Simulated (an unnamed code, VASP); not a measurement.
# MgP4O11 (glassy 67P2O5-33MgO (mol %)): VASP beside the unnamed code, part 2 of 2

One calculation is typed for both programs; each brings its own data sets and cutoff. How far apart do they land?  The cell is taken from a series of runs on this material, whose earlier steps may have relaxed or scaled it; both programs get it as it stands.

VASP 6.6.1 and the unnamed code.

So far: The starting structure; the unnamed code: single point, RPBE.

## (3) VASP: single point, RPBE

Level of this step: RPBE; plane waves and PAW (P, Mg, O) (VASP).

The same cell, functional and mesh now go to VASP, with its own data sets and cutoff.

Lines of VASP's logs that name or quote its potential files are left out.

Contents of INCAR:

```
SYSTEM = MgP4O11
PREC = Accurate
ENCUT = 520
EDIFF = 1E-05
NELM = 100
ISMEAR = 0
SIGMA = 0.01
LREAL = Auto
ALGO = Fast
GGA = RP
LORBIT = 11
LWAVE = .FALSE.
LCHARG = .FALSE.
NCORE = 8
ISIF = 2
```

Contents of POSCAR:

```
MgP4O11
1.0
   10.1370000000      0.0000000000      0.0000000000
    0.0000000000     10.1370000000      0.0000000000
    0.0000000000      0.0000000000     10.1370000000
P Mg O
20 5 55
Direct
    0.1319300000      0.9807600000      0.7096200000
    0.4400800000      0.0508200000      0.9918700000
    0.4052000000      0.8939400000      0.6246700000
    0.9804200000      0.8802400000      0.4521800000
    0.3063200000      0.2372000000      0.3593600000
    0.2757700000      0.6238400000      0.6514700000
    0.7277600000      0.6115200000      0.7361200000
    0.1927300000      0.1593700000      0.1022400000
    0.9561100000      0.3227800000      0.0620500000
    0.4974800000      0.2590300000      0.7941800000
    0.4575500000      0.4390300000      0.0411500000
    0.4019100000      0.5292400000      0.4068400000
    0.7276700000      0.0698600000      0.3988900000
    0.4598000000      0.9800100000      0.3422600000
    0.7514200000      0.1731100000      0.6812700000
    0.6928100000      0.4930300000      0.4601600000
    0.6574200000      0.6846200000      0.0693900000
    0.9656600000      0.5030900000      0.8465800000
    0.0190100000      0.7875000000      0.9339600000
    0.9596600000      0.4608800000      0.3360100000
    0.6761200000      0.2279400000      0.1347300000
    0.1361700000      0.7177500000      0.2282200000
    0.4337300000      0.7704800000      0.0558800000
    0.0716500000      0.2877000000      0.6204900000
    0.7044200000      0.8884900000      0.8257900000
    0.3730800000      0.9239500000      0.9590700000
    0.0783000000      0.9559600000      0.5652100000
    0.2862200000      0.9690500000      0.7054400000
    0.5532400000      0.5528400000      0.3981700000
    0.5043900000      0.1193600000      0.8721000000
    0.5996900000      0.7974800000      0.9733900000
    0.0557300000      0.8697500000      0.3273200000
    0.8398400000      0.2384600000      0.0188600000
    0.3978300000      0.8948900000      0.2351800000
    0.9226300000      0.7522600000      0.4863300000
    0.6750200000      0.3540600000      0.5005800000
    0.7525900000      0.1713700000      0.3004000000
    0.9611800000      0.4664600000      0.9985100000
    0.8240900000      0.4878900000      0.7789400000
    0.0794100000      0.1157700000      0.7476900000
    0.4195200000      0.1273400000      0.3237400000
    0.5613000000      0.0863300000      0.0906800000
    0.3159700000      0.4745600000      0.0766500000
    0.6183600000      0.9725100000      0.3419500000
    0.0334300000      0.3903800000      0.4435500000
    0.0571200000      0.4200300000      0.7695800000
    0.4984200000      0.3767600000      0.8921300000
    0.5250200000      0.3414000000      0.1342900000
    0.3846100000      0.3661000000      0.3838900000
    0.7871100000      0.6256700000      0.0374500000
    0.3045600000      0.5810900000      0.7881000000
    0.7592900000      0.0679400000      0.7855900000
    0.3213300000      0.1603400000      0.0135600000
    0.6463300000      0.2686200000      0.7347300000
    0.5938100000      0.5753900000      0.7523300000
    0.0241400000      0.5664600000      0.2664100000
    0.0188200000      0.6429900000      0.8579500000
    0.5327800000      0.9287100000      0.6860500000
    0.4007200000      0.9505000000      0.4840900000
    0.3932900000      0.2486900000      0.6885100000
    0.5929200000      0.7273000000      0.1986600000
    0.8651400000      0.0031300000      0.4059400000
    0.9068700000      0.8736300000      0.9600700000
    0.6756400000      0.0959100000      0.5445600000
    0.1294500000      0.7685500000      0.0356400000
    0.2283700000      0.2596400000      0.2194300000
    0.2171800000      0.1946200000      0.4649000000
    0.8667000000      0.2533000000      0.6381100000
    0.8095400000      0.5052900000      0.3565700000
    0.9320700000      0.3432200000      0.2130100000
    0.1133100000      0.8418900000      0.7976100000
    0.3596200000      0.5091900000      0.5630900000
    0.5436800000      0.5688200000      0.0218800000
    0.3138900000      0.5925300000      0.3082700000
    0.7901900000      0.7416900000      0.7338100000
    0.3921600000      0.7387700000      0.6066300000
    0.1367700000      0.0244100000      0.1186700000
    0.7358900000      0.6040700000      0.5570800000
    0.1528500000      0.6423700000      0.5742800000
    0.0986200000      0.2650900000      0.0263300000
```

Contents of KPOINTS:

```
Automatic mesh
0
Gamma
1 1 1
0 0 0
```

Potentials, in the order of the species: P, Mg and O (PBE family, release 64).

Launch:

```
mpirun -np 8 vasp_gam
```

Numbers of over 12 decimals in the logs are rounded to 6 here.

The program printed:

```text
[banner, memory and clock lines left out]
running    8 mpi-ranks, on    1 nodes
[...]
|                                                                             |
|           W    W    AA    RRRRR   N    N  II  N    N   GGGG   !!!           |
|           W    W   A  A   R    R  NN   N  II  NN   N  G    G  !!!           |
|           W    W  A    A  R    R  N N  N  II  N N  N  G       !!!           |
|           W WW W  AAAAAA  RRRRR   N  N N  II  N  N N  G  GGG   !            |
|           WW  WW  A    A  R   R   N   NN  II  N   NN  G    G                |
|           W    W  A    A  R    R  N    N  II  N    N   GGGG   !!!           |
|                                                                             |
|     For optimal performance we recommend to set                             |
|       NCORE = 2 up to number-of-cores-per-socket                            |
|     NCORE specifies how many cores store one orbital (NPAR=cpu/NCORE).      |
|     This setting can greatly improve the performance of VASP for DFT.       |
[...]
|                                                                             |
|     You enforced a specific xc type in the INCAR file but a different       |
|     [... a line on the potential file left out ...]
|     I HOPE YOU KNOW WHAT YOU ARE DOING!                                     |
|                                                                             |

 LDA part: xc-table for (Slater+PW92), standard interpolation
 POSCAR, INCAR and KPOINTS ok, starting setup
[...]
entering main loop
       N       E                     dE             d eps       ncg     rms          rms(c)
DAV:   1     0.438408273597E+04    0.43841E+04   -0.26851E+05   536   0.165E+03
DAV:   2    -0.237941945579E+03   -0.46220E+04   -0.45095E+04   648   0.400E+02
DAV:   3    -0.595084578788E+03   -0.35714E+03   -0.35450E+03   608   0.121E+02
DAV:   4    -0.603555522378E+03   -0.84709E+01   -0.84280E+01   656   0.194E+01
[...]
RMM:  14    -0.520774458758E+03   -0.33035E-04   -0.19181E-03   715   0.653E-02    0.447E-02
RMM:  15    -0.520774457426E+03    0.13319E-05   -0.38004E-04   624   0.362E-02    0.228E-02
RMM:  16    -0.520774450903E+03    0.65234E-05   -0.89734E-05   582   0.158E-02
   1 F= -.52077445E+03 E0= -.52077445E+03  d E =-.374072E-12
```

From OUTCAR (step 3):

```text
  Total        6.0392908     20.6283175     12.4945641      5.4910014    -11.2166347    -17.0505268
  in kB        9.2889834     31.7282450     19.2177860      8.4456640    -17.2522134    -26.2252746
  external PRESSURE =      20.0783381 kB  Pullay stress =       0.0000000 kB

  FREE ENERGIE OF THE ION-ELECTRON SYSTEM (eV)
  ---------------------------------------------------
  free  energy   TOTEN  =      -520.7744509028 eV

  energy  without entropy=     -520.7744509028  energy(sigma->0) =     -520.77445090

[... 3 further parts left out ...]
[key lines of the parts left out:]
E-fermi :   1.9302
```

The run ends at a pressure of 2.01 GPa, with forces up to 5.0 eV/Å.

## (4) Side by side

Known differences besides the PAW data sets themselves: fixed occupations in the unnamed code, narrow Gaussian smearing in VASP; the data sets hold 480 valence electrons in the unnamed code (default PAW (the set named soft_2) files) and 440 in VASP; the cutoff is 420 eV in the unnamed code and 520 eV in VASP (PREC = Accurate, projectors in real space); the unnamed code makes its cores anew for this functional, VASP keeps those of its PBE data sets; VASP leaves aspherical gradient terms in its spheres out (LASPH is not set), the unnamed code keeps them. Total energies have different zeros and are not compared.

The two programs side by side:

```tsv
quantity	unnamed code	VASP	difference
pressure (GPa)	3.24	2.01	+1.23
gap on the k mesh (eV)	3.259	3.168	+0.091
```

Forces on 10 of the 80 atoms, picked by the larger force of the two programs (eV/Å; atoms numbered as in POSCAR):

```tsv
atom	unnamed code x, y, z	VASP x, y, z
P1	-2.645, -1.466, 1.189	-2.582, -1.470, 1.122
P2	2.552, 2.621, 2.940	2.548, 2.650, 2.796
P3	1.201, -1.675, 2.781	1.234, -1.554, 2.695
P7	1.060, -1.140, -4.316	0.934, -1.095, -4.341
P12	-2.089, -2.608, 2.307	-2.028, -2.681, 2.226
P14	-0.857, -2.153, -2.293	-0.894, -2.092, -2.237
P19	4.324, -0.011, -1.016	4.331, -0.027, -1.028
O42	-3.607, -3.087, -1.458	-3.652, -3.077, -1.496
O55	-3.371, -0.602, 1.492	-3.088, -0.526, 1.454
O56	1.601, 2.571, -1.649	1.485, 2.358, -1.497
```

The forces differ by 76 meV/Å r.m.s., which is 6.1 % of the r.m.s. force of 1.25 eV/Å (both taken over all components).

## (5) Further runs

The difference is large enough to ask for its cause, so further runs change the set-up of one program at a time, as the table lists.

```tsv
run	r.m.s. force difference (% of the r.m.s. force)
as above	6.1
VASP with the data sets P_GW, Mg_sv_GW and O_GW and a cutoff of 560 eV	9.2
VASP with the data sets P_h, Mg and O_h and a cutoff of 1000 eV	4.7
```

## (6) Results

```json
{
  "r.m.s. force difference (single point, RPBE)": "6.1 % of the r.m.s. force",
  "difference in pressure (single point, RPBE)": "1.2 GPa",
  "difference in gap on the k mesh (single point, RPBE)": "0.091 eV"
}
```

**Reading.** The r.m.s. force difference is 6.1 % of the r.m.s. force (single point, RPBE), beyond the 3 % picked in this series as the mark of a large difference. Also far apart in the single point, RPBE pair: the difference in pressure, 1.2 GPa and the difference in gap on the k mesh, 0.091 eV. For single point, RPBE: no further run halves the r.m.s. force difference. Differences of this kind measure data sets and numerical settings, not the functional's error against experiment.

[Lines on the potential files, build, host, timing and source positions are cut from VASP's logs without a mark.]

[Logs are printed without paths, hosts, clocks, repeated set-up lines and the standing remarks that a program may print on its own settings, such as how far it seeks lower states.]

[Hosts, paths, dates, database ids (printed as entryN), source tags and the programs' standing remarks are cut or masked in the printed files.]
